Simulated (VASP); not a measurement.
Level of theory: PBE GGA, VASP's PBE PAW potentials (set 64) (plane waves; VASP).

A VASP calculation is set up with these files.

File POSCAR:
```
Cu3Au
1
    3.7774966849    -0.0000000000     0.0000000000
    0.0000000000     3.7774966849    -0.0000000000
   -0.0000000000     0.0000000000     3.7774966849
Cu Au
3 1
Direct
  0.0000000000   0.5000000000   0.5000000000
  0.5000000000   0.0000000000   0.5000000000
  0.5000000000   0.5000000000   0.0000000000
  0.0000000000   0.0000000000   0.0000000000
```

INCAR:
```
! general
SYSTEM  = Cu3Au
PREC    = Accurate
ENCUT   = 400
LREAL   = F
LASPH   = T

! electronic loop
EDIFF   = 1E-7
NELM    = 100
ALGO    = Normal
LMAXMIX = 6

! smearing
ISMEAR  = -5

! functional
GGA     = PE

! ions
ISIF    = 2

! output
LWAVE   = F
LCHARG  = T
LORBIT  = 11
NEDOS   = 601

! other
LEFG    = T
```

KPOINTS:
```
kpoints
0
gamma
9 9 9
0 0 0
```

POTCAR, in this order: Cu Au (PBE.64 set). Program: vasp_std.

Output of the run:

### OUTCAR
```
 ion  position               nearest neighbor table
   1  0.000  0.500  0.500-   2 2.67   3 2.67   4 2.67   3 2.67   4 2.67   2 2.67   4 2.67   4 2.67
                             2 2.67   3 2.67   3 2.67   2 2.67
   2  0.500  0.000  0.500-   1 2.67   3 2.67   4 2.67   3 2.67   4 2.67   1 2.67   3 2.67   3 2.67
                             1 2.67   4 2.67   4 2.67   1 2.67
   3  0.500  0.500  0.000-   1 2.67   2 2.67   4 2.67   1 2.67   2 2.67   2 2.67   4 2.67   2 2.67
                             1 2.67   4 2.67   1 2.67   4 2.67
   4  0.000  0.000  0.000-   1 2.67   2 2.67   3 2.67   1 2.67   2 2.67   1 2.67   3 2.67   1 2.67
                             2 2.67   3 2.67   2 2.67   3 2.67
  LATTYP: Found a simple cubic cell.
 ALAT       =     3.7774966849
 Subroutine PRICEL returns:
 Original cell was already a primitive cell.
 Subroutine GETGRP returns: Found 48 space group operations
The static configuration has the point symmetry O_h .
The dynamic configuration has the point symmetry O_h .
 Subroutine INISYM returns: Found 48 space group operations
 Subroutine IBZKPT returns following result:
 Found     35 irreducible k-points:

 Following reciprocal coordinates:
            Coordinates               Weight
  0.000000  0.000000  0.000000      1.000000
  0.111111  0.000000  0.000000      6.000000
  0.222222  0.000000  0.000000      6.000000
...
```

OSZICAR:
```
       N       E                     dE             d eps       ncg     rms          rms(c)
DAV:   1     0.330303893954E+03    0.33030E+03   -0.17288E+04  1860   0.223E+03
DAV:   2     0.142807899284E+02   -0.31602E+03   -0.30745E+03  1820   0.410E+02
DAV:   3    -0.163316407196E+02   -0.30612E+02   -0.29451E+02  2436   0.165E+02
DAV:   4    -0.172066018353E+02   -0.87496E+00   -0.86843E+00  2578   0.308E+01
DAV:   5    -0.172147631434E+02   -0.81613E-02   -0.81165E-02  2616   0.271E+00    0.152E+01
DAV:   6    -0.157644517913E+02    0.14503E+01   -0.27044E+01  2076   0.116E+02    0.744E+00
DAV:   7    -0.146266836032E+02    0.11378E+01   -0.69408E+00  2214   0.863E+01    0.460E+00
DAV:   8    -0.146251313490E+02    0.15523E-02   -0.49075E-01  2518   0.798E+00    0.316E+00
DAV:   9    -0.146355430766E+02   -0.10412E-01   -0.38617E-01  2810   0.148E+01    0.230E+00
DAV:  10    -0.145958156055E+02    0.39727E-01   -0.19649E-01  2894   0.121E+01    0.143E-01
DAV:  11    -0.145972698133E+02   -0.14542E-02   -0.19020E-02  2456   0.147E+00    0.244E-01
DAV:  12    -0.145969996926E+02    0.27012E-03   -0.38760E-04  2696   0.235E-01    0.109E-01
DAV:  13    -0.145968482701E+02    0.15142E-03   -0.25852E-04  2668   0.171E-01    0.230E-02
DAV:  14    -0.145968385116E+02    0.97586E-05   -0.24732E-05  2460   0.510E-02    0.136E-02
DAV:  15    -0.145968352630E+02    0.32486E-05   -0.93882E-07  2084   0.117E-02    0.505E-03
DAV:  16    -0.145968357402E+02   -0.47720E-06   -0.12625E-07  1162   0.731E-03    0.235E-03
DAV:  17    -0.145968358847E+02   -0.14454E-06   -0.27423E-08  1012   0.299E-03    0.938E-05
DAV:  18    -0.145968363121E+02   -0.42741E-06   -0.16909E-08   996   0.150E-03    0.485E-04
DAV:  19    -0.145968362271E+02    0.84979E-07   -0.63552E-09   994   0.160E-03
   1 F= -.14596836E+02 E0= -.14596836E+02  d E =0.000000E+00
```

### OUTCAR
```
------------------------ aborting loop because EDIFF is reached ----------------------------------------
  FORCE on cell =-STRESS in cart. coord.  units (eV):
  Direction    XX          YY          ZZ          XY          YZ          ZX
  --------------------------------------------------------------------------------------
  Total       -0.0251660     -0.0251660     -0.0251660     -0.0000000      0.0000000     -0.0000000
  in kB       -0.7480183     -0.7480183     -0.7480183     -0.0000000      0.0000000     -0.0000000
  external PRESSURE =      -0.7480183 kB  Pullay stress =       0.0000000 kB
  volume of cell :       53.90
      direct lattice vectors                 reciprocal lattice vectors
     3.777496685  0.000000000  0.000000000     0.264725580  0.000000000  0.000000000
     0.000000000  3.777496685  0.000000000     0.000000000  0.264725580  0.000000000
     0.000000000  0.000000000  3.777496685     0.000000000  0.000000000  0.264725580
  FREE ENERGIE OF THE ION-ELECTRON SYSTEM (eV)
  ---------------------------------------------------
  free  energy   TOTEN  =       -14.5968362271 eV

  energy  without entropy=      -14.5968362271  energy(sigma->0) =      -14.59683623

 total charge

# of ion       s       p       d       tot
------------------------------------------
    1        0.407   0.331   9.196   9.934
    2        0.407   0.331   9.196   9.934
    3        0.407   0.331   9.196   9.934
    4        0.640   0.460   8.659   9.760
--------------------------------------------------
tot          1.860   1.454  36.248  39.563

 Electric field gradients after diagonalization (V/A^2)
 (convention: |V_zz| > |V_xx| > |V_yy|)
----------------------------------------------------------------------
 ion       V_xx      V_yy      V_zz     asymmetry (V_yy - V_xx)/ V_zz
----------------------------------------------------------------------
   1      -9.202    -9.202    18.404       0.000
   2      -9.202    -9.202    18.404       0.000
   3      -9.202    -9.202    18.404       0.000
   4      -0.000     0.000     0.000       0.494
```
(Selected blocks of OUTCAR.)

For a metal the tetrahedron method with Blöchl corrections gives inexact stress and forces.

The compound is Cu3Au in the L1_2 structure. It was relaxed first.
